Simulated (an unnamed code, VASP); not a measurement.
# W (110) in two plane-wave programs, part 2 of 2

Aim: how closely do two programs agree when they are given the same cell, functional and k mesh? Of the first pair: The structure shown is the start of the unnamed-code relaxation below; VASP solves that cell, so the two are compared at the walk's first step.

VASP 6.6.1 and the unnamed code.

So far: Set-up; the unnamed code: relaxation, PBE; VASP: single point, PBE, start cell, pair 1.

## Step 3: VASP: single point, PBE, start cell, pair 1 (continued)

Level of this step: PBE; plane waves and PAW (W) (VASP).

Numbers of over 12 decimals in the logs are rounded to 6 here.

Parts of OUTCAR (step 3):

```text
ion  position               nearest neighbor table
   1  1.000  0.000  0.364-   2 2.74   2 2.74   2 3.16   2 3.16
   2  0.500  0.500  0.455-   1 2.74   1 2.74   3 2.74   3 2.74   1 3.16   1 3.16   3 3.16   3 3.16

  LATTYP: Found a base centered orthorhombic cell.
 ALAT       =     3.1600000000
 B/A-ratio  =     1.4142135623
 C/A-ratio  =     7.8175228752

 Subroutine GETGRP returns: Found  8 space group operations
 (whereof  4 operations were pure point group operations)

The static configuration has the point symmetry C_2v.
 The point group associated with its full space group is D_2h.

 Found     43 irreducible k-points:

   k-points           NKPTS =     43   k-points in BZ     NKDIM =     43   number of bands    NBANDS=     18

   dimension x,y,z NGX =    20 NGY =   20 NGZ =  192
   dimension x,y,z NGXF=    40 NGYF=   40 NGZF=  384

   ENCUT  =  520.0 eV  38.22 Ry    6.18 a.u.   5.09  5.09 45.93*2*pi/ulx,y,z

   NELECT =      24.0000    total number of electrons

 k-points in reciprocal lattice and weights: Automatic mesh
   0.00000000  0.00000000  0.00000000       0.007
   0.08333333 -0.00000000  0.00000000       0.028
   0.16666667 -0.00000000  0.00000000       0.028
   0.25000000 -0.00000000  0.00000000       0.028
   0.33333333 -0.00000000  0.00000000       0.028
   0.41666667 -0.00000000  0.00000000       0.028
   0.50000000 -0.00000000  0.00000000       0.014
   0.08333333  0.08333333  0.00000000       0.014
   0.16666667  0.08333333  0.00000000       0.028
[...]
-0.41666667  0.41666667  0.00000000       0.014
   0.50000000  0.50000000  0.00000000       0.007

 dipolmoment           0.000000      0.000000      0.000003 electrons x Angstroem

 average (electrostatic) potential at core
       1 -45.8849       2 -45.9697       3 -45.9697       4 -45.8848

 E-fermi :  -0.2106

 k-point     1 :       0.0000    0.0000    0.0000
  band No.  band energies     occupation
    ...
      9      -1.7273      2.00000
     10      -1.6311      2.00000
     11      -1.4720      1.99999
     12      -0.9117      1.99820
     13      -0.6151      1.96557
     14       0.3497      0.00734
     15       0.6845      0.00026
     16       1.5197      0.00000
     17       1.5905      0.00000
     18       2.0636      0.00000

 k-point     2 :       0.0833   -0.0000    0.0000
  band No.  band energies     occupation
    ...
      9      -1.9160      2.00000
     10      -1.6664      2.00000
     11      -1.3191      1.99997
     12      -0.9499      1.99877
     13      -0.6245      1.96861
     14      -0.0689      0.39011
     15       0.9040      0.00003
     16       1.3351      0.00000
     17       1.4332      0.00000
     18       1.8758      0.00000

 k-point     3 :       0.1667   -0.0000    0.0000
  band No.  band energies     occupation
    ...
     10      -1.8987      2.00000
     11      -1.4470      1.99999
     12      -1.0619      1.99960
     13      -0.4901      1.88479
     14      -0.1428      0.67349
     15       1.1976      0.00000
     16       1.2760      0.00000
     17       1.4147      0.00000
     18       1.6524      0.00000

  Total       -3.5937901     -4.9325773     -2.0814038      0.0000000      0.0000000      0.0000000
  in kB      -33.0101788    -45.3073928    -19.1183984      0.0000000      0.0000000      0.0000000
  external PRESSURE =     -32.4786566 kB  Pullay stress =       0.0000000 kB

  energy-cutoff  :      520.00
  volume of cell :      174.43
      direct lattice vectors                 reciprocal lattice vectors
     2.234457428 -1.580000000  0.000000000     0.223767969 -0.316455696  0.000000000
     2.234457428  1.580000000  0.000000000     0.223767969  0.316455696  0.000000000
     0.000000000  0.000000000 24.703372286     0.000000000  0.000000000  0.040480303

 POSITION                                       TOTAL-FORCE (eV/Angst)
 -----------------------------------------------------------------------------------
      2.23446     -1.58000      9.00000         0.000000      0.000000      0.532385
      2.23446      0.00000     11.23446        -0.000000      0.000000     -0.681000
      2.23446     -1.58000     13.46891         0.000000      0.000000      0.681000
      2.23446      0.00000     15.70337         0.000000     -0.000000     -0.532385
 -----------------------------------------------------------------------------------
    total drift:                                0.000006     -0.000007      0.000205

  FREE ENERGIE OF THE ION-ELECTRON SYSTEM (eV)
  ---------------------------------------------------
  free  energy   TOTEN  =       -49.2118473917 eV

  energy  without entropy=      -49.1109886911  energy(sigma->0) =      -49.16141804

 vacuum level on the upper side and lower side of the slab         4.702         4.702

 total charge
# of ion       s       p       d       tot
------------------------------------------
    1        0.676   0.535   4.033   5.244
    2        0.679   0.701   4.187   5.566
    3        0.679   0.701   4.187   5.566
    4        0.676   0.535   4.033   5.244
--------------------------------------------------
tot          2.709   2.473  16.438  21.620

[... 3 further parts left out ...]
```

The data set W keeps the semicore shell frozen, which is cheaper and a little less accurate.

## Step 4: Side by side

Known differences besides the potentials themselves: the data sets hold 56 valence electrons in the unnamed code (on its default PAW (the set named soft_2) files) and 24 in VASP; the cutoff is 420 eV in the unnamed code and 520 eV in VASP. Total energies have different zeros and are not compared.

Forces (eV/Å; atoms numbered as in POSCAR):

| atom | unnamed code x, y, z | VASP x, y, z |
| --- | --- | --- |
| W1 | 0.000, 0.000, 0.359 | 0.000, 0.000, 0.532 |
| W2 | 0.000, 0.000, -0.654 | 0.000, 0.000, -0.681 |
| W3 | 0.000, 0.000, 0.654 | 0.000, 0.000, 0.681 |
| W4 | 0.000, 0.000, -0.359 | 0.000, 0.000, -0.532 |

The forces differ by 72 meV/Å r.m.s., which is 20.3 % of the r.m.s. force of 0.353 eV/Å (both taken over all components). Where the cell holds vacuum, a pressure given here is an average over it and none of the material.

## Step 5: What the set-up changes

Further runs change the set-up of one program: the unnamed code's method, potentials or start, or VASP's data sets, cutoff or form of LDA. The table gives that difference for each run.

| run | r.m.s. force difference (meV/Å) |
| --- | --- |
| as above | 72 |
| VASP with the data sets W_sv and a cutoff of 400 eV | 11 |

## Step 6: unnamed code: relaxation, PBE

This run makes the geometry at which the two programs are then compared.

The structure compared here is the end of the unnamed-code relaxation.

This is the run of step 2 again, met here at its other cell.

## Step 7: VASP: single point, PBE, relaxed atoms in a fixed cell, pair 2

The same cell, functional, mesh and smearing now go to VASP, with its own data sets.

INCAR

```
SYSTEM = W
PREC = Accurate
ENCUT = 520
EDIFF = 1E-06
NELM = 120
ISMEAR = -1
SIGMA = 0.1
LREAL = .FALSE.
ALGO = Normal
GGA = PE
NBANDS = 18
LASPH = .TRUE.
LORBIT = 11
LWAVE = .FALSE.
LCHARG = .FALSE.
ISIF = 2
LDIPOL = .TRUE.
IDIPOL = 3
DIPOL = 0.5 0.5 0.5
LVHAR = .TRUE.
GGA_COMPAT = .FALSE.
NELMDL = -8
```

POSCAR

```
W
1.0
    2.2344574285     -1.5800000000      0.0000000000
    2.2344574285      1.5800000000      0.0000000000
    0.0000000000      0.0000000000     24.7033722856
W
4
Direct
    0.0000000000      0.0000000000      0.3643227287
    0.5000000000      0.5000000000      0.4547742429
    0.0000000000      0.0000000000      0.5467590631
    0.5000000000      0.5000000000      0.6354987241
```

KPOINTS

```
Automatic mesh
0
Gamma
12 12 1
0 0 0
```

Potentials, in the order of the species: W (PBE family, release 64).

The run is started by

```sh
> mpirun -np 1 vasp_std
```

The log of the run:

```text
[... set-up lines as in an earlier step ...]
 entering main loop
       N       E                     dE             d eps       ncg     rms          rms(c)
DAV:   1     0.116726246736E+03    0.11673E+03   -0.89761E+03  1548   0.104E+03
DAV:   2    -0.401229062958E+02   -0.15685E+03   -0.15091E+03  2328   0.233E+02
DAV:   3    -0.517107877586E+02   -0.11588E+02   -0.11331E+02  1880   0.634E+01
DAV:   4    -0.522903004712E+02   -0.57951E+00   -0.56926E+00  2660   0.122E+01
[...]
DAV:  27    -0.492275481604E+02   -0.13075E-05   -0.52095E-07  1022   0.477E-03    0.304E-03
DAV:  28    -0.492275503778E+02   -0.22173E-05   -0.10017E-06  1372   0.453E-03    0.186E-03
DAV:  29    -0.492275510657E+02   -0.68794E-06   -0.17300E-07   946   0.325E-03
   1 F= -.49227551E+02 E0= -.49177516E+02  d E =-.100070E+00
```

Parts of OUTCAR (step 7):

```text
  Total       -3.4434179     -4.8553975     -2.0298546      0.0000000      0.0000000      0.0000000
  in kB      -31.6289594    -44.5984706    -18.6449018      0.0000000      0.0000000      0.0000000
  external PRESSURE =     -31.6241106 kB  Pullay stress =       0.0000000 kB

 POSITION                                       TOTAL-FORCE (eV/Angst)
 -----------------------------------------------------------------------------------
      0.00000      0.00000      9.00000         0.000000      0.000000      0.538037
      2.23446      0.00000     11.23446         0.000000      0.000000     -0.390413
      0.00000      0.00000     13.50679         0.000000      0.000000      0.061708
      2.23446      0.00000     15.69896        -0.000000      0.000000     -0.209331
 -----------------------------------------------------------------------------------
    total drift:                               -0.000000      0.000000      0.000057

  FREE ENERGIE OF THE ION-ELECTRON SYSTEM (eV)
  ---------------------------------------------------
  free  energy   TOTEN  =       -49.2275510657 eV

  energy  without entropy=      -49.1274809086  energy(sigma->0) =      -49.17751599

[... 2 parts as in an earlier step ...]

[... 1 further part left out ...]
[key lines of the parts left out:]
E-fermi :  -0.1958
```

## Step 8: Differences

What differs besides the data sets and the points named for the pairs above, as far as they apply: the data sets hold 56 valence electrons in the unnamed code (on its default PAW (the set named soft_2) files) and 24 in VASP. Total energies have different zeros and are not compared.

Compared:

| quantity | unnamed code | VASP | difference |
| --- | --- | --- | --- |
| work function, lower of the two faces (eV) | 4.84 | 4.86 | -0.02 |
| work function, higher of the two faces (eV) | 4.90 | 4.92 | -0.02 |

Forces (eV/Å; atoms numbered as in POSCAR):

| atom | unnamed code x, y, z | VASP x, y, z |
| --- | --- | --- |
| W1 | 0.000, 0.000, 0.361 | 0.000, 0.000, 0.538 |
| W2 | 0.000, 0.000, -0.342 | 0.000, 0.000, -0.390 |
| W3 | 0.000, 0.000, -0.008 | 0.000, 0.000, 0.062 |
| W4 | 0.000, 0.000, -0.011 | 0.000, 0.000, -0.209 |

The forces differ by 81 meV/Å r.m.s., which is 39.9 % of the r.m.s. force of 0.202 eV/Å (both taken over all components). Where the cell holds vacuum, a pressure given here is an average over it and none of the material.

## Step 9: Outcome

| Quantity | Value |
| --- | --- |
| r.m.s. force difference (single point, PBE, start cell, pair 1) | 20 % of the r.m.s. force |
| r.m.s. force difference (single point, PBE, relaxed atoms in a fixed cell, pair 2) | 40 % of the r.m.s. force |

What this shows: The r.m.s. force difference is 40 % of the r.m.s. force (single point, PBE, relaxed atoms in a fixed cell, pair 2), beyond the 3 % picked in this series as the mark of a large difference. The data sets hold unlike numbers of valence electrons (56 in the unnamed code and 24 in VASP), so part of the differences may come from the potentials. Single point, PBE, start cell, pair 1, VASP with the data sets W_sv and a cutoff of 400 eV: r.m.s. force difference goes from 72 to 11 meV/Å. What causes the difference of the single point, PBE, relaxed atoms in a fixed cell, pair 2 pair stays open here. How closely two codes agree says nothing of how well the functional describes the real material.

[Lines on the potential files, build, host, timing and source positions are cut from VASP's logs without a mark.]

[Logs are printed without paths, hosts, clocks, repeated set-up lines and the standing remarks that a program may print on its own settings, such as how far it seeks lower states.]

[Hosts, paths, dates, database ids (printed as entryN), source tags and the programs' standing remarks are cut or masked in the printed files.]

[VASP runs that did not converge can be left out without a line of their own.]
